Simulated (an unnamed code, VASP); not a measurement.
# GaP in two plane-wave programs

Wanted: the spread between two codes on one cell, functional and k mesh. The cell comes out of the VASP series on this material, whose earlier steps may have relaxed, scaled or displaced it; both programs get it as it stands.

Calculated with the unnamed code; plane waves, with VASP 6.6.1 beside it; relaxation of cell and atoms at LDA.

## Step 1: The structure

It takes space group F-43m (No. 216, cubic). Conventional cell: a = 5.392 Å, b = 5.392 Å, c = 5.392 Å, α = 90.00°, β = 90.00°, γ = 90.00°. Ga has 4 P at 2.33 Å nearest. P has 4 Ga at 2.33 Å nearest. Farther neighbours are not listed.

Coordinates:

```xyz
2
Lattice="0.0000 2.6961 2.6961 2.6961 0.0000 2.6961 2.6961 2.6961 0.0000" Properties=species:S:1:pos:R:3 pbc="T T T"
Ga    0.0000    0.0000    0.0000
P     1.3481    1.3481    1.3481
```

## Step 2: VASP: relaxation of cell and atoms, LDA

The relaxed volume is the usual yardstick between codes: its relative difference is about their pressure difference at one cell divided by the bulk modulus.

Lines of VASP's logs that name or quote its potential files are left out.

Contents of INCAR:

```
SYSTEM = GaP
PREC = Accurate
ENCUT = 450
EDIFF = 1E-07
NELM = 120
ISMEAR = 0
SIGMA = 0.02
LREAL = .FALSE.
ALGO = Normal
GGA = CA
NBANDS = 15
LORBIT = 11
LWAVE = .FALSE.
LCHARG = .FALSE.
KPAR = 16
IBRION = 2
NSW = 40
ISIF = 3
EDIFFG = -0.005
POTIM = 0.4
```

Contents of POSCAR:

```
GaP
1.0
    0.0000000000      2.6961436778      2.6961436778
    2.6961436778      0.0000000000      2.6961436778
    2.6961436778      2.6961436778      0.0000000000
Ga P
1 1
Direct
    0.0000000000      0.0000000000      0.0000000000
    0.2500000000      0.2500000000      0.2500000000
```

Contents of KPOINTS:

```
Automatic mesh
0
Gamma
10 10 10
0 0 0
```

PAW data sets: Ga_d and P (LDA family, release 64).

Run with:

```
$ mpirun -np 16 vasp_std
```

Numbers of over 12 decimals in the logs are rounded to 6 here.

The log of the run:

```text
[banner, memory and clock lines left out]
running   16 mpi-ranks, on    1 nodes
 distrk:  each k-point on    1 cores,   16 groups
 distr:  one band on    1 cores,    1 groups

 POSCAR found type information on POSCAR GaP
 POSCAR found :  2 types and       2 ions
|                                                                             |
|           W    W    AA    RRRRR   N    N  II  N    N   GGGG   !!!           |
|           W    W   A  A   R    R  NN   N  II  NN   N  G    G  !!!           |
|           W    W  A    A  R    R  N N  N  II  N N  N  G       !!!           |
|           W WW W  AAAAAA  RRRRR   N  N N  II  N  N N  G  GGG   !            |
|           WW  WW  A    A  R   R   N   NN  II  N   NN  G    G                |
|           W    W  A    A  R    R  N    N  II  N    N   GGGG   !!!           |
|                                                                             |
|     For optimal performance we recommend to set                             |
|       NCORE = 2 up to number-of-cores-per-socket                            |
|     NCORE specifies how many cores store one orbital (NPAR=cpu/NCORE).      |
|     This setting can greatly improve the performance of VASP for DFT.       |
|     The default, NCORE=1 might be grossly inefficient on modern             |
|     multi-core architectures or massively parallel machines. Do your        |
|     Unfortunately you need to use the default for GW and RPA                |
|     calculations (for HF NCORE is supported but not extensively tested      |
|     yet).                                                                   |
|                                                                             |

 LDA part: xc-table for (Slater(with rela. corr.)+CA(PZ))
 , standard interpolation
 POSCAR, INCAR and KPOINTS ok, starting setup
 FFT: planning ... GRIDC
 FFT: planning ... GRID_SOFT
 FFT: planning ... GRID
 WAVECAR not read
 entering main loop
       N       E                     dE             d eps       ncg     rms          rms(c)
DAV:   1     0.786215732760E+02    0.78622E+02   -0.84974E+03  1418   0.160E+03
DAV:   2    -0.460074856391E+01   -0.83222E+02   -0.79840E+02  1592   0.311E+02
DAV:   3    -0.106835579561E+02   -0.60828E+01   -0.60583E+01  1809   0.682E+01
DAV:   4    -0.107835863169E+02   -0.10003E+00   -0.10000E+00  1678   0.948E+00
DAV:   5    -0.107857670221E+02   -0.21807E-02   -0.21805E-02  1881   0.124E+00    0.449E+00
DAV:   6    -0.105077709242E+02    0.27800E+00   -0.38665E-01  2170   0.113E+01    0.290E+00
DAV:   7    -0.104573047015E+02    0.50466E-01   -0.93457E-02  1823   0.224E+00    0.107E+00
DAV:   8    -0.104526791611E+02    0.46255E-02   -0.12302E-02  1803   0.129E+00    0.210E-01
DAV:   9    -0.104526412634E+02    0.37898E-04   -0.10431E-03  2072   0.422E-01    0.631E-02
DAV:  10    -0.104526386225E+02    0.26409E-05   -0.52882E-05  2168   0.897E-02    0.248E-02
DAV:  11    -0.104526447173E+02   -0.60948E-05   -0.89449E-06  1772   0.444E-02    0.752E-03
DAV:  12    -0.104526445111E+02    0.20614E-06   -0.51933E-07  1747   0.794E-03    0.506E-03
DAV:  13    -0.104526444864E+02    0.24771E-07   -0.21150E-07  1633   0.470E-03
   1 F= -.10452644E+02 E0= -.10452644E+02  d E =-.104526E+02
 curvature:   0.00 expect dE= 0.000E+00 dE for cont linesearch  0.000E+00
 trial: gam= 0.00000 g(F)=  0.246E-46 g(S)=  0.108E-06 ort = 0.000E+00 (trialstep = 0.100E+01)
 search vector abs. value=  0.108E-06
 reached required accuracy - stopping structural energy minimisation
```

From OUTCAR (step 2):

```text
ion  position               nearest neighbor table
   1  0.000  0.000  0.000-   2 2.33   2 2.33   2 2.33   2 2.33
   2  0.250  0.250  0.250-   1 2.33   1 2.33   1 2.33   1 2.33

  LATTYP: Found a face centered cubic cell.
 ALAT       =     5.3922873556

 Subroutine GETGRP returns: Found 24 space group operations
 (whereof 24 operations were pure point group operations)

The static configuration has the point symmetry T_d .

 Found     47 irreducible k-points:

   k-points           NKPTS =     47   k-points in BZ     NKDIM =     47   number of bands    NBANDS=     15

   dimension x,y,z NGX =    28 NGY =   28 NGZ =   28
   dimension x,y,z NGXF=    56 NGYF=   56 NGZF=   56

   ENCUT  =  450.0 eV  33.07 Ry    5.75 a.u.   6.60  6.60  6.60*2*pi/ulx,y,z

   NELECT =      18.0000    total number of electrons

 k-points in reciprocal lattice and weights: Automatic mesh
   0.00000000  0.00000000  0.00000000       0.001
   0.10000000  0.00000000  0.00000000       0.008
   0.20000000  0.00000000  0.00000000       0.008
   0.30000000  0.00000000  0.00000000       0.008
   0.40000000  0.00000000  0.00000000       0.008
   0.50000000  0.00000000  0.00000000       0.004
   0.10000000  0.10000000  0.00000000       0.006
   0.20000000  0.10000000  0.00000000       0.024
   0.30000000  0.10000000  0.00000000       0.024
[...]
-0.30000000  0.40000000  0.20000000       0.024
  -0.30000000  0.50000000  0.20000000       0.012

 average (electrostatic) potential at core
       1 -66.2669       2 -84.3155

 E-fermi :   4.9467

 k-point     1 :       0.0000    0.0000    0.0000
  band No.  band energies     occupation
    ...
      5      -9.8142      2.00000
      6      -7.9145      2.00000
      7       4.8415      2.00000
      8       4.8415      2.00000
      9       4.8415      2.00000
     10       6.7470      0.00000
     11       8.6259      0.00000
     12       8.6259      0.00000
     13       8.6259      0.00000
     14      13.4808      0.00000
    ...

 k-point     2 :       0.1000    0.0000    0.0000
  band No.  band energies     occupation
    ...
      5      -9.8143      2.00000
      6      -7.7789      2.00000
      7       3.6236      2.00000
      8       4.6757      2.00000
      9       4.6757      2.00000
     10       7.2841      0.00000
     11       8.8758      0.00000
     12       8.8758      0.00000
     13       8.9869      0.00000
     14      14.1652      0.00000
    ...

 k-point     3 :       0.2000    0.0000    0.0000
  band No.  band energies     occupation
    ...
      5      -9.8138      2.00000
      6      -7.3851      2.00000
      7       1.7544      2.00000
      8       4.3207      2.00000
      9       4.3207      2.00000
     10       7.1397      0.00000
     11       9.3525      0.00000
     12       9.3525      0.00000
     13      10.3834      0.00000
     14      13.7184      0.00000
    ...

  Total       -0.0013632     -0.0013632     -0.0013632     -0.0000000      0.0000000      0.0000000
  in kB       -0.0557201     -0.0557201     -0.0557201     -0.0000000      0.0000000      0.0000000
  external PRESSURE =      -0.0557201 kB  Pullay stress =       0.0000000 kB

  energy-cutoff  :      450.00
  volume of cell :       39.20
      direct lattice vectors                 reciprocal lattice vectors
     0.000000000  2.696143678  2.696143678    -0.185450057  0.185450057  0.185450057
     2.696143678  0.000000000  2.696143678     0.185450057 -0.185450057  0.185450057
     2.696143678  2.696143678  0.000000000     0.185450057  0.185450057 -0.185450057

 POSITION                                       TOTAL-FORCE (eV/Angst)
 -----------------------------------------------------------------------------------
      0.00000      0.00000      0.00000        -0.000000     -0.000000     -0.000000
      1.34807      1.34807      1.34807         0.000000      0.000000      0.000000
 -----------------------------------------------------------------------------------
    total drift:                                0.000000      0.000000      0.000000

  FREE ENERGIE OF THE ION-ELECTRON SYSTEM (eV)
  ---------------------------------------------------
  free  energy   TOTEN  =       -10.4526444864 eV

  energy  without entropy=      -10.4526444864  energy(sigma->0) =      -10.45264449

 reached required accuracy - stopping structural energy minimisation

 total charge
# of ion       s       p       d       tot
------------------------------------------
    1        0.878   0.895  10.018  11.790
    2        1.023   1.533   0.000   2.556
--------------------------------------------------
tot          1.901   2.428  10.018  14.347

[... 3 further parts left out ...]
```

CONTCAR:

```
GaP
   1.00000000000000
     0.0000000000000000    2.6961436777999999    2.6961436777999999
     2.6961436777999999    0.0000000000000000    2.6961436777999999
     2.6961436777999999    2.6961436777999999    0.0000000000000000
  Ga              P
     1     1
Direct
     0.0000000000000000    0.0000000000000000    0.0000000000000000
     0.2500000000000000    0.2500000000000000    0.2500000000000000
```

## Step 3: unnamed code: relaxation of cell and atoms, LDA

The unnamed code runs on its default PAW (the set named soft_2) files.

The same cell, functional (in two slightly different forms), mesh and smearing now go to the unnamed code, which takes its cutoff from its data sets.

Contents of input.yaml:

```yaml
crystal:
  lattice:
    - [0.0, 2.6961436778, 2.6961436778]
    - [2.6961436778, 0.0, 2.6961436778]
    - [2.6961436778, 2.6961436778, 0.0]
  atoms:
    - { symbol: Ga, position: [0.0, 0.0, 0.0] }
    - { symbol: P, position: [0.25, 0.25, 0.25] }
hamiltonian:
  xc: lda
  pseudopotentials: { kind: paw }
kpoints:
  mp_grid: { grid: [10, 10, 10] }
scf:
  occupations: { method: gaussian, width: 0.02 }
relax:
  f_tol: 0.01
  max_steps: 60
  cell: { stress_tol: 0.05 }
output:
  forces: true
  stress: true
```

Run with:

```
$ dft run input.yaml --threads 4 --pin off --max-ram 9216MiB --backend cpu --events-out ev --progress --plain --runs-dir out
```

The log of the run:

```text
Engine: dft, aarch64-unknown-linux-gnu
Pseudopotentials: kind: paw
Pseudopotential: Ga, paw, valence charge 13, recommended cutoff 420 eV (normal), Ga.paw
Pseudopotential: P, paw, valence charge 5, recommended cutoff 420 eV (normal), P.paw
Functional definition: SPW92
  exchange = slater_x
  correlation = pw_c
Crystal: 2 atoms, lattice volume = 39.198 Å³
Basis set: ecut = 420 eV, 749 PW (Γ)
Bands: 13, of which v1, the nominal top of the filled ones, is band 9 counted from 1 (8 counted from 0)
Symmetry: 24 space group operations
Space group: F-43m (ITA 216), of the structure as read, at distance tolerance 3.4e-5 Å
k-points: 47 of 1000 (time reversal used)
Non-local potential: Ga, projectors of the file, l = 0: 2, l = 1: 2, l = 2: 3, l = 3: 1
Non-local potential: P, projectors of the file, l = 0: 2, l = 1: 2, l = 2: 2
PAW form: soft (Blöchl's): semilocal exchange-correlation on the pseudo side does not see the compensation charge
PAW frozen core: Ga, regenerated for the run's functional, and the local potential with it (the file was generated under x = pbe(κ = 0.804, μ = 0.219515), c = pbe(β = 0.066725))
PAW frozen core: P, regenerated for the run's functional, and the local potential with it (the file was generated under x = pbe(κ = 0.804, μ = 0.219515), c = pbe(β = 0.066725))
PAW one-centre angular grid: Ga, 590 points (default); XC on 64 Gauss nodes
PAW one-centre angular grid: P, 110 points (default); XC on 64 Gauss nodes
Initial density: superposition of atomic densities (neutral atoms: chi_scale 0, normalization atom), corrected by the library's trained network
Initial wavefunctions: pseudopotential atomic-orbital guess
Functional: x = slater, c = lda
SCF iter   1: F=—  HF=-4433.774011 eV  |F-HF|=—  |Δ(HF+E_count)|=         —  Δρ=6.47e-3  dr2=1.61e-2  ethr=1.77e-3  ⟨swp⟩=6.4  Hψ=4172  notcnv=0
preconditioner: auto → none  [insulator: Δε(μ)=1.345 eV  Ē_g=15.642 eV  σ=0.020 eV  W_gap=1.00  n_scr=14 (ndim 8)  ℏωp=25.2 eV  f_vac=0.009  D(μ)=0.00/eV (n_scr^D=0)  ε∞_Penn≈3.6]
SCF iter   2: F=—  HF=-4433.768391 eV  |F-HF|=—  |Δ(HF+E_count)|=   5.62e-3  Δρ=3.06e-3  dr2=1.56e-3  ethr=8.96e-5  ⟨swp⟩=3.1  Hψ=1357  notcnv=0
SCF iter   3: F=—  HF=-4433.768002 eV  |F-HF|=—  |Δ(HF+E_count)|=   3.88e-4  Δρ=9.70e-4  dr2=2.69e-4  ethr=8.64e-6  ⟨swp⟩=2.0  Hψ=1219  notcnv=0
SCF iter   4: F=—  HF=-4433.767906 eV  |F-HF|=—  |Δ(HF+E_count)|=   9.65e-5  Δρ=3.76e-4  dr2=2.42e-5  ethr=1.49e-6  ⟨swp⟩=2.0  Hψ=1137  notcnv=0
SCF iter   5: F=—  HF=-4433.767901 eV  |F-HF|=—  |Δ(HF+E_count)|=   4.66e-6  Δρ=2.01e-5  dr2=9.74e-8  ethr=1.35e-7  ⟨swp⟩=3.0  Hψ=1124  notcnv=0
SCF iter   6: F=-4433.767901 eV  HF=-4433.767901 eV  |F-HF|=4.07e-9  |Δ(HF+E_count)|=   7.99e-9  Δρ=3.98e-6  dr2=4.23e-9  ethr=5.41e-10  ⟨swp⟩=3.0  Hψ=2329  notcnv=0
SCF 1 converged in 6 iterations: F = -4433.767901 eV  dr2 = 4.23e-9
  greatest PAW one-centre occupation: 0.994 electrons in one spin orbital (limit 2), on the Ga atom at site 0 (counted from 0), in its partial waves of l = 2
relax step   1: F+E_penalty+E_count = -4433.76790125 eV  Δ(F+E_penalty+E_count) = +0.000e0 eV  max|allowed force component| = 2.498e-16 eV/Å  Δτ_max = 0.0000 Å  P = -0.053 GPa  Ω = 39.198 Å³  (6 SCF iters, dr2 threshold 1.00e-7 eV, accepted)
[...]
relax step   2: F+E_penalty+E_count = -4433.76790938 eV  Δ(F+E_penalty+E_count) = -8.135e-6 eV  max|allowed force component| = 6.129e-17 eV/Å  Δτ_max = 0.0000 Å  P = -0.017 GPa  Ω = 39.182 Å³  energy of the carried Pulay correction = +4.726e-6 eV  (3 SCF iters, dr2 threshold 6.98e-9 eV, accepted)
[...]
relax step   3: F+E_penalty+E_count = -4433.76790939 eV  Δ(F+E_penalty+E_count) = -1.713e-9 eV  max|allowed force component| = 4.163e-17 eV/Å  Δτ_max = 0.0000 Å  P = -0.017 GPa  Ω = 39.182 Å³  stress off target by 1.68e-2 GPa  SCF on the basis re-selected at this cell (its energy is not comparable with the rows above)  (4 SCF iters)
basis re-selected at this cell: Δ(F+E_penalty+E_count) = -1.713e-9 eV, ΔP = -0.000 GPa vs the last step (what re-selecting the basis moved, of the pressure what is left beyond the Pulay correction that the steps carried, after the strain that the cell walked since its last selection, with what the two solves' SCF thresholds leave and, on support functions, any second-order correction that the steps lacked; it is no m [...]
SCF converged after 4 iterations
Free energy (F): -4433.767909 eV
Harris-Foulkes:  -4433.767909 eV  (|F-HF|=9.09e-12)
Internal energy: -4433.767909 eV  (E = F + TS)
E sigma→0 (E₀):  -4433.767909 eV
Fermi energy:    7.958059 eV
--- Per-component energies (eV) ---
  E_band       = -58.397081
  E_kinetic    = 187.677120
  E_local      = -2183.963125  (includes V_loc(G=0)·N_el)
  E_nonlocal   = 462.035333
  E_hartree    = 1009.051496
  E_xc         = -130.658575
  E_vxc        = -120.344776  (∫ρ·V_xc dr)
  E_paw        = -2452.762577  (= ΣΔE_a)
  E_vpaw       = -421.904650  (= ΣTr[D̂ρ^β])
  E_aug_tail   = -0.000127  (compensation charges beyond the density's cutoff)
  E_ewald      = -1326.993286
  E_core_change = 1.845831  (= ΣΔE_core)
  E_smearing   = -0.000000  (= −TS)
  E_closure    = 0.000000  (closes the sum)
  Σ components = -4433.767909   (vs F -4433.767909, Δ=0.00e0)
--- Forces (eV/Å), atoms counted from 1 ---
  atom   1  Ga     0.00000000    -0.00000000    -0.00000000
  atom   2  P     -0.00000000     0.00000000     0.00000000
  max |Σ_I F_I| component: 4.63e-17 eV/Å
--- Stress (GPa, compression-positive) ---
       -0.016790       0.000000      -0.000000
       -0.000000      -0.016790       0.000000
       -0.000000       0.000000      -0.016790
  P = ⅓ Tr σ = -0.0168 GPa (-0.168 kbar)
--- Relaxed structure (2 steps of the walk, 2 accepted, 1 SCFs on fresh bases) ---
  F+E_penalty+E_count = -4433.76790939 eV   max|allowed force component| = 4.163e-17 eV/Å   (the final SCF, on the basis selected at the relaxed cell)
  cell:  # Å, volume = 39.1818 Å³
    - [0, 2.695783, 2.695783]
    - [2.695783, 0, 2.695783]
    - [2.695783, 2.695783, 0]
  atoms:
    - { symbol: Ga, position: [0, 0, 0] }
    - { symbol: P, position: [0.250000, 0.250000, 0.250000] }
```

The job ended after 1.9 s (4 threads of Arm Neoverse V1, shared host; peak memory 0.33 GiB).

## Step 4: Comparison

Known differences besides the PAW data sets themselves: the two LDA forms differ slightly; both relaxations stop at a tolerance, which leaves soft axes loose, and VASP keeps its plane-wave basis; the cutoff is 420 eV in the unnamed code and 450 eV in VASP; the unnamed code makes its cores anew for this functional, VASP keeps those of its LDA data sets; the unnamed code adds a Pulay correction to the stress that steers its cell, VASP none. Total energies have different zeros and are not compared.

Compared:

```csv
quantity,unnamed code,VASP,difference
volume (Å³),39.18,39.20,-0.04 %
"edge a after relaxation, in the typed setting (Å)",3.812,3.813,-0.01 %
```

The walks stopped with -0.02 GPa left in the unnamed code and -0.01 GPa in VASP; each walk ends within a tolerance, so the volume difference is uncertain by about these residues over the bulk modulus, most in soft cells.

## Step 5: What came out

```json
{
 "difference in volume (relaxation of cell and atoms, LDA)": "-0.040 %"
}
```

In words: The difference in volume is -0.040 % (relaxation of cell and atoms, LDA), within the 1.2 % picked in this series as the mark of a large difference, as far as the stopping tolerances let one tell. Differences of this kind measure data sets and numerical settings, not the functional's error against experiment.

[Lines on the potential files, build, host, timing and source positions are cut from VASP's logs without a mark.]

[Logs are printed without paths, hosts, clocks, repeated set-up lines and the standing remarks that a program may print on its own settings, such as how far it seeks lower states.]

[Hosts, paths, dates, database ids (printed as entryN), source tags and the programs' standing remarks are cut or masked in the printed files.]
